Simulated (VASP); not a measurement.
OSZICAR of a VASP run on Be2B (space group Fm-3m):

File OSZICAR:
```
       N       E                     dE             d eps       ncg     rms          rms(c)
DAV:   1     0.909774230693E+00    0.90977E+00   -0.30975E+03  1176   0.821E+02
DAV:   2    -0.150473452997E+02   -0.15957E+02   -0.15669E+02  1764   0.113E+02
DAV:   3    -0.152618512570E+02   -0.21451E+00   -0.21317E+00  1617   0.138E+01
DAV:   4    -0.152621830347E+02   -0.33178E-03   -0.32597E-03  1827   0.539E-01
DAV:   5    -0.152621831657E+02   -0.13104E-06   -0.12991E-06  1617   0.797E-03    0.312E+00
DAV:   6    -0.149412213491E+02    0.32096E+00   -0.63739E-01  1302   0.477E+00    0.161E+00
DAV:   7    -0.148821448642E+02    0.59076E-01   -0.18100E-01  1610   0.261E+00    0.602E-01
DAV:   8    -0.148785420592E+02    0.36028E-02   -0.40311E-03  1428   0.822E-01    0.343E-02
DAV:   9    -0.148785554977E+02   -0.13439E-04   -0.37862E-05  1813   0.574E-02    0.234E-02
DAV:  10    -0.148785571437E+02   -0.16460E-05   -0.64466E-06  1512   0.271E-02    0.150E-03
DAV:  11    -0.148785574152E+02   -0.27153E-06   -0.42041E-07  1603   0.434E-03    0.643E-04
DAV:  12    -0.148785573380E+02    0.77184E-07   -0.70036E-09   987   0.101E-03
   1 F= -.14878557E+02 E0= -.14878557E+02  d E =0.000000E+00
```

Task: Which electronic solver shows in the log?

Result: It is blocked Davidson (ALGO = Normal, or the opening steps of other solvers). The INCAR had ALGO = Normal.

Task: Can the final energy be trusted as converged?

Result: The run converged. It stopped with EDIFF = 1E-7, NELM = 100 (PBEsol GGA, plane waves, VASP's PBE PAW potentials (set 64)).

The structure comes from a measured Be2B entry (Fm-3m) of the Crystallography Open Database, whose conditions weren't checked. It was relaxed first, which changed the volume by -7 %. The electron count is odd and the run is not spin-polarised, which forces a metal.
